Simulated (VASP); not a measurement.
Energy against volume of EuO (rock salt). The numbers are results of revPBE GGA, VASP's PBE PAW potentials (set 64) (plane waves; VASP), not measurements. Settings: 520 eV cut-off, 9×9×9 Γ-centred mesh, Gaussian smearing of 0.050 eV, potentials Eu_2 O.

The 4f electrons are frozen in the core of the lanthanide potential, so 4f levels, which can set the real gap, and their magnetism are missing.

| V (Å³/atom) | E (eV/atom) |
|---|---|
| 15.340 | -6.24848 |
| 15.815 | -6.25368 |
| 16.289 | -6.24979 |
| 16.763 | -6.23823 |

**Question.** Fit these four points and predict the energy of the run at 14.866 Å³/atom.

**Answer.** A cubic in V^(−2/3), the third-order Birch-Murnaghan form, passes through the four points with V0 = 15.84 Å³/atom and B0 = 101 GPa, and gives -6.2325 eV/atom there. The run gave -6.2325 eV/atom, +0.0 meV/atom from the fit; all five points give B0 = 101 GPa.

The compound is EuO in the rock salt structure. It was relaxed first, which changed the volume by -7 %.
